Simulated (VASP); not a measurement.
# CoSi with PBE + D3(BJ) + U: from relaxation to properties, part 10 of 12

What structure does CoSi take at this level, and what are its properties? The start is a computed cell from the Materials Project.

VASP 6.6.1; PBE with D3(BJ), DFT+U (Co d 3 eV), spin-polarised from a ferromagnetic start; plane waves and PAW (Co, Si).

Still holding for the runs below: A U on the itinerant d states of such a compound is hard to justify; it moves the bands at the Fermi level.

So far. Step 7 (Vibrations at Γ (PBE + D3(BJ) + U)): The three acoustic modes lie within 0.1 cm⁻¹ of zero, and all others are real. By the characters of their eigenvectors the optical modes sort into (cm⁻¹) Raman active: A 213, E 227, T 241, T 262, T 336, E 340, T 383, A 384, T 454; infrared active: T 241, T 262, T 336, T 383, T 454. Step 9 (Volume scan with PBE + D3(BJ) + U): The pressure here is 18.05 GPa.

## 10. Volume scan with PBE + D3(BJ) + U (run 2)

Input file INCAR:

```
SYSTEM = CoSi
PREC = Accurate
ENCUT = 400
EDIFF = 1E-06
NELM = 100
ISMEAR = 0
SIGMA = 0.05
LREAL = .FALSE.
ALGO = Normal
GGA = PE
IVDW = 12
NBANDS = 43
ISPIN = 2
MAGMOM = 2 2 2 2 0 0 0 0
LDAU = .TRUE.
LDAUTYPE = 2
LDAUL = 2 -1
LDAUU = 3 0
LDAUJ = 0 0
LDAUPRINT = 1
LASPH = .TRUE.
LMAXMIX = 4
LORBIT = 11
LWAVE = .FALSE.
LCHARG = .FALSE.
KPAR = 4
ISIF = 2
```

Input file POSCAR:

```
CoSi
1.0
    4.2767902059      0.0000000000      0.0000000000
    0.0000000000      4.2767902059      0.0000000000
    0.0000000000      0.0000000000      4.2767902059
Co Si
4 4
Direct
    0.8542424464      0.6457575536      0.3542424464
    0.6457575536      0.3542424464      0.8542424464
    0.3542424464      0.8542424464      0.6457575536
    0.1457575536      0.1457575536      0.1457575536
    0.1565623114      0.3434376886      0.6565623114
    0.3434376886      0.6565623114      0.1565623114
    0.6565623114      0.1565623114      0.3434376886
    0.8434376886      0.8434376886      0.8434376886
```

Input file KPOINTS:

```
Automatic mesh
0
Gamma
6 6 6
0 0 0
```

PAW data sets: Co and Si (PBE family, release 64).

Started as:

```bash
> mpirun -np 4 vasp_std
```

The log of the run:

```text
[... set-up lines as in an earlier step ...]
 entering main loop
       N       E                     dE             d eps       ncg     rms          rms(c)
DAV:   1     0.338739185534E+03    0.33874E+03   -0.17909E+04  4128   0.118E+03
DAV:   2    -0.169384265563E+02   -0.35568E+03   -0.32919E+03  4140   0.291E+02
DAV:   3    -0.453842728012E+02   -0.28446E+02   -0.26846E+02  4616   0.982E+01
DAV:   4    -0.461796546614E+02   -0.79538E+00   -0.79073E+00  4901   0.162E+01
DAV:   5    -0.462044988243E+02   -0.24844E-01   -0.24833E-01  5126   0.257E+00    0.332E+01
DAV:   6    -0.500264131868E+02   -0.38219E+01   -0.41963E+01  4916   0.984E+01    0.217E+01
DAV:   7    -0.435575274153E+02    0.64689E+01   -0.23444E+01  4754   0.751E+01    0.925E+00
DAV:   8    -0.436850546512E+02   -0.12753E+00   -0.16160E+00  6073   0.880E+00    0.380E+00
DAV:   9    -0.436875760024E+02   -0.25214E-02   -0.19341E-01  5439   0.419E+00    0.121E+00
DAV:  10    -0.436909043737E+02   -0.33284E-02   -0.31829E-02  4932   0.140E+00    0.544E-01
DAV:  11    -0.436917252808E+02   -0.82091E-03   -0.40066E-03  5149   0.609E-01    0.220E-01
DAV:  12    -0.436919699329E+02   -0.24465E-03   -0.71711E-04  5067   0.238E-01    0.906E-02
DAV:  13    -0.436919840533E+02   -0.14120E-04   -0.88415E-05  4980   0.724E-02    0.421E-02
DAV:  14    -0.436919783852E+02    0.56680E-05   -0.86881E-06  4484   0.212E-02    0.179E-02
DAV:  15    -0.436919767472E+02    0.16380E-05   -0.34592E-06  3657   0.233E-02    0.486E-03
DAV:  16    -0.436919769765E+02   -0.22931E-06   -0.11169E-06  2369   0.854E-03
   1 F= -.48083384E+02 E0= -.48082714E+02  d E =-.133969E-02  mag=    -0.0001
```

Run time: 69 s. Hardware: 4 MPI ranks of AMD EPYC 7R43, shared host; peak memory 0.81 GiB; 4.3 min of CPU time.

From OUTCAR (step 10):

```text
   ENCUT  =  400.0 eV  29.40 Ry    5.42 a.u.   6.97  6.97  6.97*2*pi/ulx,y,z

   NELECT =      52.0000    total number of electrons

atom =   1  type =  1  l = 2

 onsite density matrix

spin component  1

  0.7720  0.0152 -0.0105 -0.0152  0.0044
  0.0152  0.7720  0.0015 -0.0152 -0.0113
 -0.0105  0.0015  0.8053 -0.0090 -0.0000
 -0.0152 -0.0152 -0.0090  0.7720 -0.0069
  0.0044 -0.0113 -0.0000 -0.0069  0.8053

spin component  2

  0.7720  0.0152 -0.0105 -0.0152  0.0044
  0.0152  0.7720  0.0015 -0.0152 -0.0112
 -0.0105  0.0015  0.8053 -0.0090 -0.0000
 -0.0152 -0.0152 -0.0090  0.7720 -0.0069
  0.0044 -0.0112 -0.0000 -0.0069  0.8053

 occupancies and eigenvectors

  o =  0.7531  v =  0.5572  0.2052  0.2376  0.7624  0.0982  0.0000  0.0000  0.0000  0.0000  0.0000      0.0000  0.0000  0.0000  0.0000  0.0000  0.0000  0.0000  0.0000  0.0000  0.0000
  o =  0.7531  v =  0.5587 -0.7619  0.0982 -0.2032 -0.2376  0.0000  0.0000  0.0000  0.0000  0.0000      0.0000  0.0000  0.0000  0.0000  0.0000  0.0000  0.0000  0.0000  0.0000  0.0000
  o =  0.7531  v =  0.0000  0.0000  0.0000  0.0000  0.0000  0.6593  0.0458  0.2526  0.7051  0.0479      0.0000  0.0000  0.0000  0.0000  0.0000  0.0000  0.0000  0.0000  0.0000  0.0000
  o =  0.7531  v =  0.0000  0.0000  0.0000  0.0000  0.0000 -0.4335  0.7877 -0.0479  0.3542  0.2526      0.0000  0.0000  0.0000  0.0000  0.0000  0.0000  0.0000  0.0000  0.0000  0.0000
  o =  0.8024  v =  0.0000  0.0000  0.0000  0.0000  0.0000  0.5774  0.5774  0.0000 -0.5774 -0.0000      0.0000  0.0000  0.0000  0.0000  0.0000  0.0000  0.0000  0.0000  0.0000  0.0000
  o =  0.8024  v =  0.5774  0.5774  0.0000 -0.5774  0.0000  0.0000  0.0000  0.0000  0.0000  0.0000      0.0000  0.0000  0.0000  0.0000  0.0000  0.0000  0.0000  0.0000  0.0000  0.0000
  o =  0.8090  v =  0.0000  0.0000  0.0000  0.0000  0.0000 -0.2021  0.0518  0.9594 -0.1503 -0.1156      0.0000  0.0000  0.0000  0.0000  0.0000  0.0000  0.0000  0.0000  0.0000  0.0000
  o =  0.8090  v =  0.0000  0.0000  0.0000  0.0000  0.0000  0.0569 -0.2035  0.1156 -0.1466  0.9594      0.0000  0.0000  0.0000  0.0000  0.0000  0.0000  0.0000  0.0000  0.0000  0.0000
  o =  0.8090  v = -0.1728 -0.0168  0.9454 -0.1896  0.2005  0.0000  0.0000  0.0000  0.0000  0.0000      0.0000  0.0000  0.0000  0.0000  0.0000  0.0000  0.0000  0.0000  0.0000  0.0000
  o =  0.8090  v =  0.1192 -0.2093 -0.2005 -0.0901  0.9454  0.0000  0.0000  0.0000  0.0000  0.0000      0.0000  0.0000  0.0000  0.0000  0.0000  0.0000  0.0000  0.0000  0.0000  0.0000

atom =   2  type =  1  l = 2

 onsite density matrix

spin component  1

  0.7720 -0.0152 -0.0105  0.0152  0.0044
 -0.0152  0.7720 -0.0015 -0.0152  0.0113
 -0.0105 -0.0015  0.8053  0.0090 -0.0000
  0.0152 -0.0152  0.0090  0.7720  0.0069
  0.0044  0.0113 -0.0000  0.0069  0.8053

spin component  2

  0.7720 -0.0152 -0.0105  0.0152  0.0044
 -0.0152  0.7720 -0.0015 -0.0152  0.0112
 -0.0105 -0.0015  0.8053  0.0090 -0.0000
  0.0152 -0.0152  0.0090  0.7720  0.0069
  0.0044  0.0112 -0.0000  0.0069  0.8053

 occupancies and eigenvectors

  o =  0.7531  v =  0.7406  0.1344  0.2569 -0.6061 -0.0109  0.0000  0.0000  0.0000  0.0000  0.0000      0.0000  0.0000  0.0000  0.0000  0.0000  0.0000  0.0000  0.0000  0.0000  0.0000
  o =  0.7531  v = -0.2723 -0.7775  0.0109 -0.5052  0.2569  0.0000  0.0000  0.0000  0.0000  0.0000      0.0000  0.0000  0.0000  0.0000  0.0000  0.0000  0.0000  0.0000  0.0000  0.0000
  o =  0.7531  v =  0.0000  0.0000  0.0000  0.0000  0.0000  0.5091 -0.2676  0.2286 -0.7766  0.1176      0.0000  0.0000  0.0000  0.0000  0.0000  0.0000  0.0000  0.0000  0.0000  0.0000
  o =  0.7531  v =  0.0000  0.0000  0.0000  0.0000  0.0000  0.6029  0.7423  0.1176  0.1394 -0.2286      0.0000  0.0000  0.0000  0.0000  0.0000  0.0000  0.0000  0.0000  0.0000  0.0000
  o =  0.8024  v =  0.0000  0.0000  0.0000  0.0000  0.0000  0.5774 -0.5774 -0.0000  0.5774  0.0000      0.0000  0.0000  0.0000  0.0000  0.0000  0.0000  0.0000  0.0000  0.0000  0.0000
[...]
o =  0.7531  v = -0.0102  0.6884 -0.0958 -0.6782 -0.2386  0.0000  0.0000  0.0000  0.0000  0.0000      0.0000  0.0000  0.0000  0.0000  0.0000  0.0000  0.0000  0.0000  0.0000  0.0000
  o =  0.7531  v =  0.7890 -0.3857 -0.2386 -0.4033  0.0958  0.0000  0.0000  0.0000  0.0000  0.0000      0.0000  0.0000  0.0000  0.0000  0.0000  0.0000  0.0000  0.0000  0.0000  0.0000
  o =  0.7531  v =  0.0000  0.0000  0.0000  0.0000  0.0000  0.1174  0.6170 -0.1330 -0.7344 -0.2201      0.0000  0.0000  0.0000  0.0000  0.0000  0.0000  0.0000  0.0000  0.0000  0.0000
  o =  0.7531  v =  0.0000  0.0000  0.0000  0.0000  0.0000  0.7803 -0.4918 -0.2201 -0.2884  0.1330      0.0000  0.0000  0.0000  0.0000  0.0000  0.0000  0.0000  0.0000  0.0000  0.0000
  o =  0.8024  v =  0.0000  0.0000  0.0000  0.0000  0.0000 -0.5774 -0.5774 -0.0000 -0.5774  0.0000      0.0000  0.0000  0.0000  0.0000  0.0000  0.0000  0.0000  0.0000  0.0000  0.0000
  o =  0.8024  v =  0.5774  0.5774 -0.0000  0.5774  0.0000  0.0000  0.0000  0.0000  0.0000  0.0000      0.0000  0.0000  0.0000  0.0000  0.0000  0.0000  0.0000  0.0000  0.0000  0.0000
  o =  0.8090  v =  0.0000  0.0000  0.0000  0.0000  0.0000  0.0000  0.1818  0.3713 -0.1818  0.8922      0.0000  0.0000  0.0000  0.0000  0.0000  0.0000  0.0000  0.0000  0.0000  0.0000
  o =  0.8090  v =  0.0000  0.0000  0.0000  0.0000  0.0000  0.2100 -0.1050  0.8922 -0.1050 -0.3713      0.0000  0.0000  0.0000  0.0000  0.0000  0.0000  0.0000  0.0000  0.0000  0.0000
  o =  0.8090  v = -0.2099  0.1050 -0.8921  0.1050  0.3716  0.0000  0.0000  0.0000  0.0000  0.0000      0.0000  0.0000  0.0000  0.0000  0.0000  0.0000  0.0000  0.0000  0.0000  0.0000
  o =  0.8090  v =  0.0000  0.1818  0.3716 -0.1818  0.8921  0.0000  0.0000  0.0000  0.0000  0.0000      0.0000  0.0000  0.0000  0.0000  0.0000  0.0000  0.0000  0.0000  0.0000  0.0000

 E-fermi :  13.5184

 spin component 1
 k-point     1 :       0.0000    0.0000    0.0000
  band No.  band energies     occupation
    ...
     23      12.4425      1.00000
     24      12.4425      1.00000
     25      13.4754      0.88783
     26      13.4754      0.88783
     27      13.4754      0.88783
     28      16.5443      0.00000
     29      16.5443      0.00000
     30      16.5443      0.00000
     31      16.8911      0.00000
     32      16.8911      0.00000
    ...

 k-point     2 :       0.1667    0.0000    0.0000
  band No.  band energies     occupation
    ...
     22      12.3871      1.00000
     23      12.4649      1.00000
     24      12.6375      1.00000
     25      13.2083      1.00000
     26      13.3895      0.99987
     27      14.0285      0.00000
     28      15.8281      0.00000
     29      15.9086      0.00000
     30      16.1879      0.00000
     31      16.4337      0.00000
    ...

 Edisp (eV)   -4.39141

  Total       5.54307     5.54307     5.54307     0.00000     0.00000    -0.00000
  in kB     113.52913   113.52913   113.52913     0.00000     0.00000    -0.00000
  external pressure =      113.53 kB  Pullay stress =        0.00 kB

 POSITION                                       TOTAL-FORCE (eV/Angst)
 -----------------------------------------------------------------------------------
      3.65342      2.76177      1.51502        -0.057034      0.057034     -0.057034
      2.76177      1.51502      3.65342         0.057034     -0.057034     -0.057034
      1.51502      3.65342      2.76177        -0.057034     -0.057034      0.057034
      0.62337      0.62337      0.62337         0.057034      0.057034      0.057034
      0.66958      1.46881      2.80798        -0.031236      0.031236     -0.031236
      1.46881      2.80798      0.66958         0.031236     -0.031236     -0.031236
      2.80798      0.66958      1.46881        -0.031236     -0.031236      0.031236
      3.60721      3.60721      3.60721         0.031236      0.031236      0.031236
 -----------------------------------------------------------------------------------
    total drift:                                0.000000      0.000000      0.000000

  FREE ENERGIE OF THE ION-ELECTRON SYSTEM (eV)
  ---------------------------------------------------
  free  energy   TOTEN  =       -48.0833841274 eV

  energy  without entropy=      -48.0820444378  energy(sigma->0) =      -48.08271428

 magnetization (x)
# of ion       s       p       d       tot
------------------------------------------
    1        0.000   0.000  -0.000   0.000
    2        0.000   0.000  -0.000   0.000
    3        0.000   0.000  -0.000   0.000
    4        0.000   0.000  -0.000   0.000
    5       -0.000  -0.000   0.000  -0.000
    6       -0.000  -0.000   0.000  -0.000
    7       -0.000  -0.000   0.000  -0.000
    8       -0.000  -0.000   0.000  -0.000
--------------------------------------------------
tot          0.000   0.000  -0.000   0.000

[... 5 parts as in an earlier step ...]

[... 16 further parts left out ...]
```

Numbers from this step:

- free energy (TOTEN): -48.08 eV
- energy at zero smearing: -48.08 eV
- Fermi energy: 13.52 eV
- pressure: 11.35 GPa

Force by atom:

```
atom  x (eV/Å)  y (eV/Å)  z (eV/Å)    size
 Co1   -0.0570    0.0570   -0.0570  0.0988
 Co2    0.0570   -0.0570   -0.0570  0.0988
 Co3   -0.0570   -0.0570    0.0570  0.0988
 Co4    0.0570    0.0570    0.0570  0.0988
 Si5   -0.0312    0.0312   -0.0312  0.0541
 Si6    0.0312   -0.0312   -0.0312  0.0541
 Si7   -0.0312   -0.0312    0.0312  0.0541
 Si8    0.0312    0.0312    0.0312  0.0541
```

The pressure falls from 18.05 to 11.35 GPa.

The run ends at a pressure of 11.35 GPa, with forces up to 0.099 eV/Å.

## 11. Volume scan with PBE + D3(BJ) + U (run 3)

INCAR is that of step 10.

POSCAR, as its differences from that of step 10:

```diff
@@ -2,5 +2,5 @@
 1.0
-    4.2767902059      0.0000000000      0.0000000000
-    0.0000000000      4.2767902059      0.0000000000
-    0.0000000000      0.0000000000      4.2767902059
+    4.3062862429      0.0000000000      0.0000000000
+    0.0000000000      4.3062862429      0.0000000000
+    0.0000000000      0.0000000000      4.3062862429
 Co Si
```

KPOINTS is that of step 10.

Started as:

```bash
> mpirun -np 4 vasp_std
```

The log of the run:

```text
[... set-up lines as in an earlier step ...]
 entering main loop
       N       E                     dE             d eps       ncg     rms          rms(c)
DAV:   1     0.336017645715E+03    0.33602E+03   -0.17861E+04  4128   0.117E+03
DAV:   2    -0.177370188030E+02   -0.35375E+03   -0.32799E+03  4131   0.291E+02
DAV:   3    -0.456692929065E+02   -0.27932E+02   -0.26213E+02  4632   0.972E+01
DAV:   4    -0.464468102898E+02   -0.77752E+00   -0.77266E+00  4927   0.159E+01
[...]
DAV:  14    -0.438751291531E+02   -0.44498E-06   -0.29823E-05  5697   0.474E-02    0.212E-02
DAV:  15    -0.438751307186E+02   -0.15655E-05   -0.97116E-06  4285   0.319E-02    0.101E-02
DAV:  16    -0.438751309192E+02   -0.20056E-06   -0.14550E-06  2522   0.151E-02
   1 F= -.48174278E+02 E0= -.48173598E+02  d E =-.135926E-02  mag=     0.0000
```

Wall time 75 s (4 MPI ranks); peak memory 0.84 GiB.

Parts of OUTCAR (step 11):

```text
 Edisp (eV)   -4.29915

  Total       2.66249     2.66249     2.66249    -0.00000     0.00000    -0.00000
  in kB      53.41829    53.41829    53.41829    -0.00000     0.00000    -0.00000
  external pressure =       53.42 kB  Pullay stress =        0.00 kB

 POSITION                                       TOTAL-FORCE (eV/Angst)
 -----------------------------------------------------------------------------------
      3.67861      2.78082      1.52547        -0.029053      0.029053     -0.029053
      2.78082      1.52547      3.67861         0.029053     -0.029053     -0.029053
      1.52547      3.67861      2.78082        -0.029053     -0.029053      0.029053
      0.62767      0.62767      0.62767         0.029053      0.029053      0.029053
      0.67420      1.47894      2.82735        -0.016319      0.016319     -0.016319
      1.47894      2.82735      0.67420         0.016319     -0.016319     -0.016319
      2.82735      0.67420      1.47894        -0.016319     -0.016319      0.016319
      3.63208      3.63208      3.63208         0.016319      0.016319      0.016319
 -----------------------------------------------------------------------------------
    total drift:                               -0.000000      0.000000      0.000000

  FREE ENERGIE OF THE ION-ELECTRON SYSTEM (eV)
  ---------------------------------------------------
  free  energy   TOTEN  =       -48.1742779057 eV

  energy  without entropy=      -48.1729186459  energy(sigma->0) =      -48.17359828

 magnetization (x)
# of ion       s       p       d       tot
------------------------------------------
    1        0.000   0.000   0.000   0.000
    2        0.000   0.000   0.000   0.000
    3        0.000   0.000   0.000   0.000
    4        0.000   0.000   0.000   0.000
    5       -0.000  -0.000   0.000  -0.000
    6       -0.000  -0.000   0.000  -0.000
    7       -0.000  -0.000   0.000  -0.000
    8       -0.000  -0.000   0.000  -0.000
--------------------------------------------------
tot          0.000  -0.000   0.000   0.000

[... 1 part as in an earlier step ...]

[... 2 further parts left out ...]
[key lines of the parts left out:]
E-fermi :  13.1805
```

The pressure falls from 11.35 to 5.34 GPa.

The run ends at a pressure of 5.34 GPa, with forces up to 0.050 eV/Å.

## 12. Volume scan with PBE + D3(BJ) + U (run 4)

INCAR is that of step 11.

POSCAR, as its differences from that of step 11:

```diff
@@ -2,5 +2,5 @@
 1.0
-    4.3062862429      0.0000000000      0.0000000000
-    0.0000000000      4.3062862429      0.0000000000
-    0.0000000000      0.0000000000      4.3062862429
+    4.3353836542      0.0000000000      0.0000000000
+    0.0000000000      4.3353836542      0.0000000000
+    0.0000000000      0.0000000000      4.3353836542
 Co Si
```

KPOINTS is that of step 11.

Started as:

```bash
> mpirun -np 4 vasp_std
```

The log of the run:

```text
[... set-up lines as in an earlier step ...]
 entering main loop
       N       E                     dE             d eps       ncg     rms          rms(c)
[... 16 cycles as in an earlier step ...]
   1 F= -.48207271E+02 E0= -.48206580E+02  d E =-.138183E-02  mag=     0.0007
```

Wall time 70 s (4 MPI ranks); peak memory 0.83 GiB; 4.3 min of CPU time.

Parts of OUTCAR (step 12):

```text
 Edisp (eV)   -4.21053

[... 7 parts as in an earlier step ...]

[... 1 further part left out ...]
[key lines of the parts left out:]
E-fermi :  12.8554
```

The pressure falls from 5.34 to -0.03 GPa.

The run ends at a pressure of -0.03 GPa, with forces up to 0.0048 eV/Å.

## 13. Volume scan with PBE + D3(BJ) + U (run 5)

INCAR is that of step 12.

POSCAR, as its differences from that of step 12:

```diff
@@ -2,5 +2,5 @@
 1.0
-    4.3353836542      0.0000000000      0.0000000000
-    0.0000000000      4.3353836542      0.0000000000
-    0.0000000000      0.0000000000      4.3353836542
+    4.3640956410      0.0000000000      0.0000000000
+    0.0000000000      4.3640956410      0.0000000000
+    0.0000000000      0.0000000000      4.3640956410
 Co Si
```

KPOINTS is that of step 12.

Started as:

```bash
> mpirun -np 4 vasp_std
```

The log of the run:

```text
[... set-up lines as in an earlier step ...]
 entering main loop
       N       E                     dE             d eps       ncg     rms          rms(c)
DAV:   1     0.331010572627E+03    0.33101E+03   -0.17980E+04  4128   0.116E+03
DAV:   2    -0.187686822441E+02   -0.34978E+03   -0.32468E+03  4137   0.288E+02
DAV:   3    -0.460374603139E+02   -0.27269E+02   -0.25619E+02  4628   0.960E+01
DAV:   4    -0.468012922787E+02   -0.76383E+00   -0.75897E+00  4983   0.155E+01
[...]
DAV:  17    -0.440631039674E+02    0.23776E-05   -0.37757E-06  3626   0.331E-02    0.185E-02
DAV:  18    -0.440631087802E+02   -0.48128E-05   -0.26869E-06  3022   0.281E-02    0.819E-03
DAV:  19    -0.440631096457E+02   -0.86551E-06   -0.13777E-06  2444   0.136E-02
   1 F= -.48188461E+02 E0= -.48187758E+02  d E =-.140546E-02  mag=    -0.0000
```

The job ended after 84 s (4 MPI ranks; peak memory 0.82 GiB; 5.2 min of CPU time).

OUTCAR, selected parts (step 13):

```text
 Edisp (eV)   -4.12535

  Total      -2.51717    -2.51717    -2.51717    -0.00000     0.00000    -0.00000
  in kB     -48.52209   -48.52209   -48.52209    -0.00000     0.00000    -0.00000
  external pressure =      -48.52 kB  Pullay stress =        0.00 kB

 POSITION                                       TOTAL-FORCE (eV/Angst)
 -----------------------------------------------------------------------------------
      3.72800      2.81815      1.54595         0.021268     -0.021268      0.021268
      2.81815      1.54595      3.72800        -0.021268      0.021268      0.021268
      1.54595      3.72800      2.81815         0.021268      0.021268     -0.021268
      0.63610      0.63610      0.63610        -0.021268     -0.021268     -0.021268
      0.68325      1.49879      2.86530         0.010389     -0.010389      0.010389
      1.49879      2.86530      0.68325        -0.010389      0.010389      0.010389
      2.86530      0.68325      1.49879         0.010389      0.010389     -0.010389
      3.68084      3.68084      3.68084        -0.010389     -0.010389     -0.010389
 -----------------------------------------------------------------------------------
    total drift:                                0.000001      0.000001      0.000000

  FREE ENERGIE OF THE ION-ELECTRON SYSTEM (eV)
  ---------------------------------------------------
  free  energy   TOTEN  =       -48.1884611220 eV

  energy  without entropy=      -48.1870556604  energy(sigma->0) =      -48.18775839

[... 2 parts as in an earlier step ...]

[... 2 further parts left out ...]
[key lines of the parts left out:]
E-fermi :  12.5419
```

The pressure falls from -0.03 to -4.85 GPa.

The run ends at a pressure of -4.85 GPa, with forces up to 0.037 eV/Å.

(Part 10 of 12 ends here.)

[Lines on the potential files, build, host, timing and source positions are cut from VASP's logs without a mark.]

[Logs are printed without paths, hosts, clocks, repeated set-up lines and the standing remarks that a program may print on its own settings, such as how far it seeks lower states.]

[Hosts, paths, dates, database ids (printed as entryN), source tags and the programs' standing remarks are cut or masked in the printed files.]

[A measured line is paired with the nearest computed mode of its activity, which favours agreement.]

[In band tables of VASP the shares of atoms and orbitals are scaled to a sum of 1 inside the atoms' spheres.]
